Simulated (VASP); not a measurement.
OSZICAR of a VASP run on Li2O (antifluorite):

File OSZICAR:
```
       N       E                     dE             d eps       ncg     rms          rms(c)
DAV:   1     0.385183452014E+02    0.38518E+02   -0.62293E+03   588   0.129E+03
DAV:   2    -0.893519334973E+01   -0.47454E+02   -0.44441E+02   682   0.223E+02
DAV:   3    -0.134878004391E+02   -0.45526E+01   -0.45377E+01  1048   0.580E+01
DAV:   4    -0.135279866110E+02   -0.40186E-01   -0.40163E-01   744   0.672E+00
DAV:   5    -0.135281990694E+02   -0.21246E-03   -0.21245E-03   862   0.409E-01    0.759E+00
DAV:   6    -0.117355538540E+02    0.17926E+01   -0.96893E+00   582   0.200E+01    0.282E+00
DAV:   7    -0.117084206280E+02    0.27133E-01   -0.22120E-01   658   0.416E+00    0.147E+00
DAV:   8    -0.117042005215E+02    0.42201E-02   -0.62911E-02   672   0.304E+00    0.348E-01
DAV:   9    -0.117032233531E+02    0.97717E-03   -0.74473E-03   750   0.808E-01    0.110E-01
DAV:  10    -0.117036616284E+02   -0.43828E-03   -0.83460E-04   638   0.264E-01    0.668E-02
DAV:  11    -0.117036256227E+02    0.36006E-04   -0.78766E-05   672   0.115E-01    0.130E-02
DAV:  12    -0.117036269573E+02   -0.13346E-05   -0.68621E-06   700   0.295E-02    0.177E-03
DAV:  13    -0.117036272222E+02   -0.26491E-06   -0.10304E-06   740   0.100E-02    0.110E-03
DAV:  14    -0.117036272425E+02   -0.20308E-07   -0.31655E-08   432   0.215E-03
   1 F= -.11703627E+02 E0= -.11703627E+02  d E =-.141906E-25
```

Q: Which electronic solver shows in the log?

A: It is blocked Davidson (ALGO = Normal, or the opening steps of other solvers). The INCAR had ALGO = Normal.

Q: Can the final energy be trusted as converged?

A: The calculation finished and met its thresholds. It stopped with EDIFF = 1E-7, NELM = 100 (rev-vdW-DF2, plane waves, VASP's PBE PAW potentials (set 64)).

The compound is Li2O in the antifluorite structure. This cell is one point of a volume scan, at 0.97 of the reference volume.
